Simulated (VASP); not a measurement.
Calculation: PBE GGA with D3 dispersion (Becke-Johnson damping), VASP's PBE PAW potentials (set 64) (plane waves; VASP 6.6.1).

The input files of a VASP run:

### KPOINTS
```
Automatic
0
gamma
4 4 1
0 0 0
```

### POSCAR
```
WS2 on Ag
1.0
  8.3341170000   0.0000000000   0.0000000000
 -4.1670580000   7.2175570000   0.0000000000
  0.0000000000   0.0000000000  28.1380080000
Ag W S
36 7 14
direct
  0.9999223774   0.9998607134   0.2653193557
  0.2222213614   0.1111182699   0.3510655298
  0.1111110000   0.2222220000   0.4341556506
  0.0009890471   0.0000774732   0.5194035364
  0.9999383360   0.3334106226   0.2653193557
  0.2222147301   0.4444360915   0.3510655298
  0.1112656923   0.5555929847   0.4341828166
  0.9990884261   0.3323439529   0.5194035364
  0.0000555134   0.6667132886   0.2653092688
  0.2219732476   0.7776909676   0.3510619701
  0.1113045454   0.8890663461   0.4341835177
  0.0002860730   0.6659661322   0.5198961501
  0.3334427698   0.9999070908   0.2653251976
  0.5557177199   0.1113597524   0.3510619701
  0.4443262923   0.2220673077   0.4341828166
  0.3335250531   0.0000082142   0.5194212314
  0.3334722866   0.3333946640   0.2653193557
  0.5557956360   0.4445250411   0.3510698321
  0.4442666539   0.5555721993   0.4341835177
  0.3332555268   0.3342445739   0.5194035364
  0.3334259092   0.6668696790   0.2653251976
  0.5556430324   0.7776162801   0.3510619701
  0.4444440000   0.8888890000   0.4341541254
  0.3333247858   0.6668508390   0.5194212314
  0.6664643210   0.9998902302   0.2653251976
  0.8888969085   0.1111116386   0.3510655298
  0.7777618007   0.2220284546   0.4341835177
  0.6664831610   0.9998079469   0.5194212314
  0.6666577753   0.3332774866   0.2653092688
  0.8888079589   0.4446025948   0.3510698321
  0.7777780000   0.5555560000   0.4342455206
  0.6656800592   0.3330469270   0.5198961501
  0.6666207114   0.6666762247   0.2653092688
  0.8887304052   0.7775383640   0.3510698321
  0.7777410153   0.8890067077   0.4341828166
  0.6673678678   0.6676539408   0.5198961501
  0.3491521866   0.2696096726   0.6773211742
  0.4921304049   0.6982597427   0.6773626181
  0.6350742573   0.1272046621   0.6773626181
  0.7777780000   0.5555560000   0.6772974563
  0.9204574860   0.9841808134   0.6773211742
  0.0637233274   0.4128755140   0.6773211742
  0.2061283379   0.8412025951   0.6773626181
  0.3015575241   0.4602553597   0.7335735216
  0.3018954368   0.4605622605   0.6208106911
  0.4444440000   0.8888890000   0.7335698044
  0.4444440000   0.8888890000   0.6207515730
  0.5872611313   0.3174487685   0.7335569630
  0.5886524698   0.3176982018   0.6207302490
  0.7301886373   0.7460728687   0.7335569630
  0.7290467320   0.7446815302   0.6207302490
  0.8730776403   0.1746351644   0.7335735216
  0.8727707395   0.1746661763   0.6208106911
  0.0158842315   0.6031453627   0.7335569630
  0.0156347982   0.6042872680   0.6207302490
  0.1586978356   0.0317754759   0.7335735216
  0.1586668237   0.0314375632   0.6208106911
```

**INCAR**
```
# general
SYSTEM =WS2 on Ag
PREC   =Normal
ENCUT  =350
LREAL  =Auto
LASPH  =.True.
SYMPREC=1E-4

# electronic loop
EDIFF  =1E-5
NELM   =100
NELMIN =4
ALGO   =Normal
LMAXMIX=6

# smearing
ISMEAR =1
SIGMA  =0.1

# functional
GGA    =PE
IVDW   =12

# ions
IBRION =2
NSW    =120
ISIF   =2
EDIFFG =-0.03

# output
LWAVE  =.True.
LCHARG =.False.

# other
LDIPOL =.True.
IDIPOL =3
DIPOL  =0.5 0.5 0.5
```

POTCAR, in this order: Ag W S (PBE.64 set). Program: vasp_std.

Output of the run:

**OSZICAR**
```
...
DAV:   6    -0.255633878804E+03   -0.30155E-04   -0.30578E-04  2678   0.674E-02    0.369E-02
DAV:   7    -0.255633866150E+03    0.12654E-04   -0.92739E-05  2662   0.276E-02    0.236E-02
DAV:   8    -0.255633856076E+03    0.10073E-04   -0.82188E-06  1608   0.165E-02    0.119E-02
DAV:   9    -0.255633855156E+03    0.92085E-06   -0.98043E-06  1503   0.135E-02
  12 F= -.28290301E+03 E0= -.28290374E+03  d E =-.294824E-02
       N       E                     dE             d eps       ncg     rms          rms(c)
DAV:   1    -0.255633547874E+03    0.30820E-03   -0.78899E-02  2504   0.444E-01    0.739E-02
DAV:   2    -0.255633617538E+03   -0.69664E-04   -0.76480E-04  2783   0.599E-02    0.357E-02
DAV:   3    -0.255633639942E+03   -0.22405E-04   -0.77771E-05  2015   0.629E-02    0.305E-02
DAV:   4    -0.255633634339E+03    0.56034E-05   -0.12348E-04  1750   0.905E-02    0.288E-02
DAV:   5    -0.255633608859E+03    0.25480E-04   -0.33203E-05  1639   0.444E-02    0.110E-02
DAV:   6    -0.255633610423E+03   -0.15643E-05   -0.14521E-05  1472   0.116E-02
  13 F= -.28290310E+03 E0= -.28290379E+03  d E =-.303898E-02
       N       E                     dE             d eps       ncg     rms          rms(c)
DAV:   1    -0.255632852610E+03    0.75625E-03   -0.15472E+00  2504   0.196E+00    0.254E-01
DAV:   2    -0.255634256120E+03   -0.14035E-02   -0.14872E-02  2734   0.279E-01    0.124E-01
DAV:   3    -0.255635397272E+03   -0.11412E-02   -0.31812E-03  2879   0.408E-01    0.200E-01
DAV:   4    -0.255634136301E+03    0.12610E-02   -0.11249E-03  2862   0.265E-01    0.105E-01
DAV:   5    -0.255634138121E+03   -0.18202E-05   -0.15236E-04  2687   0.310E-02    0.702E-02
DAV:   6    -0.255634091788E+03    0.46333E-04   -0.71457E-05  2255   0.600E-02    0.295E-02
DAV:   7    -0.255634083257E+03    0.85312E-05   -0.22586E-05  1928   0.325E-02
  14 F= -.28290556E+03 E0= -.28290618E+03  d E =-.245772E-02
       N       E                     dE             d eps       ncg     rms          rms(c)
DAV:   1    -0.255629385613E+03    0.47062E-02   -0.34262E+00  2504   0.292E+00    0.384E-01
DAV:   2    -0.255632408147E+03   -0.30225E-02   -0.33026E-02  2726   0.399E-01    0.182E-01
DAV:   3    -0.255633670618E+03   -0.12625E-02   -0.37592E-03  2904   0.429E-01    0.245E-01
DAV:   4    -0.255632198826E+03    0.14718E-02   -0.14517E-03  2845   0.295E-01    0.145E-01
DAV:   5    -0.255632200430E+03   -0.16039E-05   -0.33542E-04  2704   0.621E-02    0.861E-02
DAV:   6    -0.255632148244E+03    0.52186E-04   -0.15029E-04  2863   0.851E-02    0.440E-02
DAV:   7    -0.255632122916E+03    0.25328E-04   -0.48343E-05  2136   0.456E-02    0.106E-02
DAV:   8    -0.255632123840E+03   -0.92421E-06   -0.22151E-05  1679   0.142E-02
  15 F= -.28290659E+03 E0= -.28290702E+03  d E =-.348598E-02
       N       E                     dE             d eps       ncg     rms          rms(c)
DAV:   1    -0.255625504173E+03    0.66187E-02   -0.12758E+00  2504   0.179E+00    0.388E-01
DAV:   2    -0.255627269165E+03   -0.17650E-02   -0.19751E-02  2750   0.276E-01    0.158E-01
DAV:   3    -0.255627633492E+03   -0.36433E-03   -0.13067E-03  2904   0.236E-01    0.144E-01
DAV:   4    -0.255627272399E+03    0.36109E-03   -0.11887E-03  2901   0.272E-01    0.954E-02
DAV:   5    -0.255627161415E+03    0.11098E-03   -0.29786E-04  2813   0.120E-01    0.621E-02
DAV:   6    -0.255627155467E+03    0.59474E-05   -0.13578E-04  2757   0.533E-02    0.266E-02
DAV:   7    -0.255627156666E+03   -0.11990E-05   -0.41148E-05  2464   0.188E-02
  16 F= -.28290776E+03 E0= -.28290819E+03  d E =-.117482E-02
       N       E                     dE             d eps       ncg     rms          rms(c)
DAV:   1    -0.255625647380E+03    0.15081E-02   -0.71641E-02  2504   0.425E-01    0.945E-02
DAV:   2    -0.255625747155E+03   -0.99775E-04   -0.11481E-03  2775   0.647E-02    0.353E-02
DAV:   3    -0.255625756756E+03   -0.96017E-05   -0.41489E-05  2008   0.393E-02    0.287E-02
DAV:   4    -0.255625762201E+03   -0.54451E-05   -0.72874E-05  1774   0.681E-02
  17 F= -.28290783E+03 E0= -.28290831E+03  d E =-.123730E-02
       N       E                     dE             d eps       ncg     rms          rms(c)
DAV:   1    -0.255620129867E+03    0.56269E-02   -0.70737E-01  2504   0.133E+00    0.181E-01
DAV:   2    -0.255620823433E+03   -0.69357E-03   -0.79271E-03  2703   0.185E-01    0.985E-02
DAV:   3    -0.255621051750E+03   -0.22832E-03   -0.86721E-04  2862   0.195E-01    0.973E-02
DAV:   4    -0.255620830031E+03    0.22172E-03   -0.76621E-04  2711   0.221E-01    0.787E-02
DAV:   5    -0.255620753807E+03    0.76224E-04   -0.11471E-04  2735   0.592E-02    0.497E-02
DAV:   6    -0.255620768267E+03   -0.14460E-04   -0.10409E-04  2559   0.237E-02    0.241E-02
DAV:   7    -0.255620760018E+03    0.82490E-05   -0.11458E-05  1519   0.220E-02
  18 F= -.28290916E+03 E0= -.28290960E+03  d E =-.133554E-02
       N       E                     dE             d eps       ncg     rms          rms(c)
DAV:   1    -0.255604810921E+03    0.15957E-01   -0.34963E+00  2504   0.296E+00    0.428E-01
DAV:   2    -0.255608402436E+03   -0.35915E-02   -0.39259E-02  2703   0.432E-01    0.219E-01
DAV:   3    -0.255611241692E+03   -0.28393E-02   -0.85997E-03  2879   0.659E-01    0.261E-01
DAV:   4    -0.255608217222E+03    0.30245E-02   -0.62927E-03  2973   0.638E-01    0.158E-01
DAV:   5    -0.255607919706E+03    0.29752E-03   -0.53650E-04  2750   0.118E-01    0.108E-01
DAV:   6    -0.255608013643E+03   -0.93937E-04   -0.44368E-04  2720   0.685E-02    0.610E-02
DAV:   7    -0.255607929085E+03    0.84558E-04   -0.15268E-04  2854   0.776E-02    0.232E-02
DAV:   8    -0.255607927937E+03    0.11473E-05   -0.28026E-05  2207   0.203E-02
  19 F= -.28291045E+03 E0= -.28291099E+03  d E =-.262276E-02
       N       E                     dE             d eps       ncg     rms          rms(c)
DAV:   1    -0.255600778391E+03    0.71507E-02   -0.80740E-01  2504   0.143E+00    0.272E-01
DAV:   2    -0.255601812447E+03   -0.10341E-02   -0.11675E-02  2748   0.212E-01    0.116E-01
DAV:   3    -0.255601896187E+03   -0.83740E-04   -0.44491E-04  2880   0.131E-01    0.988E-02
DAV:   4    -0.255601812453E+03    0.83734E-04   -0.45309E-04  2677   0.165E-01    0.720E-02
DAV:   5    -0.255601750841E+03    0.61612E-04   -0.15551E-04  2718   0.786E-02    0.437E-02
DAV:   6    -0.255601752026E+03   -0.11850E-05   -0.62391E-05  2734   0.298E-02
  20 F= -.28291153E+03 E0= -.28291214E+03  d E =-.108697E-02
       N       E                     dE             d eps       ncg     rms          rms(c)
DAV:   1    -0.255592103206E+03    0.96476E-02   -0.11802E+00  2504   0.173E+00    0.329E-01
DAV:   2    -0.255593589915E+03   -0.14867E-02   -0.16983E-02  2740   0.254E-01    0.142E-01
DAV:   3    -0.255593530095E+03    0.59821E-04   -0.27696E-04  2807   0.482E-02    0.938E-02
DAV:   4    -0.255593553282E+03   -0.23188E-04   -0.14902E-04  2743   0.640E-02    0.617E-02
DAV:   5    -0.255593643731E+03   -0.90449E-04   -0.43023E-04  2935   0.158E-01    0.713E-02
DAV:   6    -0.255593509331E+03    0.13440E-03   -0.28802E-04  2767   0.124E-01    0.198E-02
DAV:   7    -0.255593512610E+03   -0.32789E-05   -0.62077E-05  2559   0.221E-02
  21 F= -.28291208E+03 E0= -.28291283E+03  d E =-.163461E-02
       N       E                     dE             d eps       ncg     rms          rms(c)
DAV:   1    -0.255588866733E+03    0.46426E-02   -0.37245E-01  2504   0.967E-01    0.156E-01
DAV:   2    -0.255589299298E+03   -0.43257E-03   -0.48984E-03  2725   0.145E-01    0.818E-02
DAV:   3    -0.255589461829E+03   -0.16253E-03   -0.50860E-04  2871   0.159E-01    0.929E-02
DAV:   4    -0.255589275291E+03    0.18654E-03   -0.32156E-04  2277   0.141E-01    0.568E-02
DAV:   5    -0.255589266633E+03    0.86579E-05   -0.56940E-05  2399   0.339E-02
  22 F= -.28291296E+03 E0= -.28291373E+03  d E =-.877063E-03
```

File OUTCAR:
```
------------------------ aborting loop because EDIFF is reached ----------------------------------------
 Edisp (eV)  -27.32369
  FORCE on cell =-STRESS in cart. coord.  units (eV):
  Direction    XX          YY          ZZ          XY          YZ          ZX
  --------------------------------------------------------------------------------------
  Total      26.49430    26.49429    -7.79659     0.00000     0.00000     0.00000
  in kB      25.07955    25.07955    -7.38027     0.00000     0.00000     0.00000
  external pressure =       14.26 kB  Pullay stress =        0.00 kB
  volume of cell :     1692.56
      direct lattice vectors                 reciprocal lattice vectors
     8.334117000  0.000000000  0.000000000     0.119988716  0.069275510  0.000000000
    -4.167058000  7.217557000  0.000000000     0.000000000  0.138551036  0.000000000
     0.000000000  0.000000000 28.138008000     0.000000000  0.000000000  0.035539118
 POSITION                                       TOTAL-FORCE (eV/Angst)
 -----------------------------------------------------------------------------------
      4.16683      7.21629      7.43956         0.000035     -0.000782      0.016218
      1.38999      0.80130      9.87678        -0.000573      0.000089     -0.002062
      0.00000      1.60390     12.26570         0.000000     -0.000000      0.012182
      0.02336      0.00137     14.67721         0.001774     -0.004752     -0.022993
      6.94412      2.40668      7.43956        -0.000695      0.000361      0.016218
      0.00008      3.20897      9.87678         0.000209     -0.000541     -0.002062
     -1.39097      4.00988     12.27583         0.000167      0.001827      0.012784
      6.93461      2.38494     14.67721        -0.005002      0.000840     -0.022993
      5.55533      4.81197      7.42801        -0.001252     -0.000517      0.029023
     -1.39165      5.61292      9.86741         0.000339      0.001211     -0.010340
     -2.77548      6.41198     12.27499        -0.000821     -0.000241      0.010192
     -2.76587      4.79847     14.72989        -0.000097     -0.005949     -0.019705
     -1.38810      7.21752      7.42592         0.000379      0.001248      0.027327
      4.16774      0.80459      9.86741         0.000879     -0.000899     -0.010340
      2.77912      1.60553     12.27583         0.001499     -0.001058      0.012784
      2.78343      0.00254     14.66912        -0.004439     -0.002149     -0.014225
      1.39022      2.40629      7.43956         0.000660      0.000421      0.016218
      2.78232      3.20923      9.88463         0.000319     -0.002388      0.000065
      1.39087      4.01378     12.27499         0.000620     -0.000591      0.010192
      1.37615      2.42539     14.67721         0.003229      0.003912     -0.022993
     -0.00043      4.81253      7.42592        -0.001271     -0.000296      0.027327
      1.39097      5.61175      9.86741        -0.001218     -0.000312     -0.010340
     -0.00000      6.41561     12.25207         0.000000     -0.000000      0.018656
     -0.00490      4.81511     14.66912         0.004081     -0.002770     -0.014225
      1.38853      7.21678      7.42592         0.000892     -0.000952      0.027327
      6.94405      0.80143      9.87678         0.000364      0.000452     -0.002062
      5.55166      1.60350     12.27499         0.000202      0.000832      0.010192
      1.38852      7.21161     14.66912         0.000358      0.004919     -0.014225
      4.16766      2.40636      7.42801         0.000178      0.001343      0.029023
      5.55270      3.21079      9.88463         0.001909      0.001470      0.000065
      4.16706      4.00976     12.32042         0.000000     -0.000000      0.005457
      4.14952      2.40193     14.72989        -0.005104      0.003058     -0.019705
      2.77818      4.81093      7.42801         0.001074     -0.000826      0.029023
      4.16616      5.60924      9.88463        -0.002227      0.000918      0.000065
      2.77891      6.41386     12.27583        -0.001666     -0.000769      0.012784
      2.78342      4.82887     14.72989         0.005200      0.002891     -0.019705
      1.78803      1.94593     19.01230        -0.002469      0.010618     -0.006978
      1.18875      5.03883     19.01848        -0.009858      0.012149     -0.019588
      4.76501      0.91593     19.01848        -0.005592     -0.014612     -0.019588
      4.16706      4.00976     19.02090         0.000000     -0.000000     -0.025456
      3.56925      7.10196     19.01230         0.010430     -0.003171     -0.006978
     -1.19022      2.98136     19.01230        -0.007961     -0.007447     -0.006978
     -1.78670      6.07450     19.01848         0.015451      0.002463     -0.019588
      0.59513      3.31869     20.59176         0.004653     -0.008691      0.002570
      0.59684      3.32403     17.43211         0.002180     -0.007016     -0.013635
     -0.00000      6.41561     20.59666         0.000000      0.000000      0.003686
     -0.00000      6.41561     17.43427         0.000000     -0.000000      0.001533
      3.57110      2.28899     20.59414        -0.002199      0.001047      0.017349
      3.58484      2.29226     17.43706        -0.006197     -0.001536     -0.011356
      2.97482      5.38626     20.59414         0.002006      0.001381      0.017349
      2.97079      5.37272     17.43706         0.001768      0.006135     -0.011356
      6.55149      1.26190     20.59176         0.005200      0.008375      0.002570
      6.54602      1.26072     17.43211         0.004986      0.005396     -0.013635
     -2.37885      4.35402     20.59414         0.000193     -0.002428      0.017349
     -2.38856      4.36428     17.43706         0.004429     -0.004599     -0.011356
      1.18749      0.23110     20.59176        -0.009854      0.000316      0.002570
      1.19125      0.22696     17.43211        -0.007166      0.001620     -0.013635
 -----------------------------------------------------------------------------------
    total drift:                               -0.000001     -0.023920     -0.205515
  FREE ENERGIE OF THE ION-ELECTRON SYSTEM (eV)
  ---------------------------------------------------
  free  energy   TOTEN  =      -282.9129594625 eV

  energy  without entropy=     -282.9152619637  energy(sigma->0) =     -282.91372696

 reached required accuracy - stopping structural energy minimisation
```
(Selected blocks of OUTCAR.)

File CONTCAR:
```
WS2 on Ag
   1.00000000000000
     8.3341170000000009    0.0000000000000000    0.0000000000000000
    -4.1670579999999999    7.2175570000000002    0.0000000000000000
     0.0000000000000000    0.0000000000000000   28.1380079999999992
  Ag              W               S
    36     7    14
Direct
     0.9998856418266313    0.9998250997311798    0.2643954902119265
     0.2222933580180141    0.1110205268563622    0.3510119869992038
     0.1111110000000011    0.2222220000000021    0.4359120447428988
     0.0028977190919096    0.0001898589701577    0.5216150919388138
     0.9999394579045482    0.3334473581733647    0.2643954902119266
     0.2223124731436340    0.4446058311616482    0.3510119869992038
     0.1108853762410249    0.5555728684382767    0.4362721356931469
     0.9972921398782481    0.3304352809080864    0.5216150919388138
     0.9999291601255278    0.6667036808221258    0.2639850204459498
     0.2218557417420478    0.7776760367690718    0.3506791464365088
     0.1111666879373502    0.8883868337879668    0.4362422333083067
     0.0005435138071740    0.6648332188305822    0.5234873389448145
     0.3334412059274593    0.9999948797484913    0.2639106712616127
     0.5558202949270221    0.1114772582579483    0.3506791464365088
     0.4446864920972525    0.2224476237589783    0.4362721356931469
     0.3341563067851304    0.0003514058993048    0.5213276513215197
     0.3335079002688165    0.3333935420954478    0.2643954902119266
     0.5561685677652547    0.4446426200308338    0.3512911301645741
     0.4449461662120366    0.5561138541493842    0.4362422333083067
     0.3331431410298454    0.3360408601217550    0.5216150919388138
     0.3333381202515120    0.6667803261789690    0.2639106712616127
     0.5556579632309289    0.7775137050729786    0.3506791464365088
     0.4444439999999972    0.8888889999999989    0.4354278889794793
     0.3329815941006984    0.6671389009858281    0.5213276513215197
     0.6665536738210317    0.9998917940725439    0.2639106712616127
     0.8887271688383552    0.1110396419819891    0.3510119869992038
     0.7772201458506165    0.2221663120626531    0.4362422333083067
     0.6661950990141726    0.9991766932148657    0.5213276513215197
     0.6667745207966002    0.3334038398744684    0.2639850204459498
     0.8886903799691694    0.4448579476344249    0.3512911301645741
     0.7777779999999979    0.5555560000000028    0.4378568549592078
     0.6642897050234086    0.3327894861928220    0.5234873389448145
     0.6666303191778749    0.6665594792034005    0.2639850204459498
     0.8884750523655782    0.7771654322347460    0.3512911301645741
     0.7777611315617240    0.8886465079027438    0.4362721356931469
     0.6685007811694185    0.6690442949765921    0.5234873389448145
     0.3493485004718602    0.2696104214848556    0.6756805592538461
     0.4917044202439003    0.6981355798505338    0.6759000584378115
     0.6351984201494669    0.1269028402933656    0.6759000584378115
     0.7777779999999979    0.5555560000000028    0.6759861284862739
     0.9202619210129951    0.9839844995281429    0.6756805592538461
     0.0637225785151406    0.4130710789870007    0.6756805592538461
     0.2064301597066305    0.8416285797561027    0.6759000584378115
     0.3013136199015892    0.4598085496061100    0.7318129482405329
     0.3018880896104214    0.4605475723771583    0.6195219827235490
     0.4444439999999972    0.8888889999999989    0.7319870390554710
     0.4444439999999972    0.8888889999999989    0.6195985647066836
     0.5870625509385514    0.3171418341283844    0.7318977492405201
     0.5889376921469169    0.3175955320897918    0.6196976318006969
     0.7300802832898321    0.7462714490614422    0.7318977492405201
     0.7286588399428793    0.7443963078530837    0.6196976318006969
     0.8735244503938863    0.1748380702954825    0.7318129482405329
     0.8727854276228380    0.1746735172332591    0.6195219827235490
     0.0161911658716188    0.6032537167101686    0.7318977492405201
     0.0157374679102042    0.6046751600571214    0.6196976318006969
     0.1584949297045207    0.0320193800984069    0.7318129482405329
     0.1586594827667440    0.0314449103895820    0.6195219827235490
```

The cell is a stack of two materials on one in-plane lattice, held fixed in the run. The silver is squeezed in-plane to fit the WS2: its Ag–Ag distance of 2.78 Å is well below that of bulk silver, so the energy and stress include this strain.
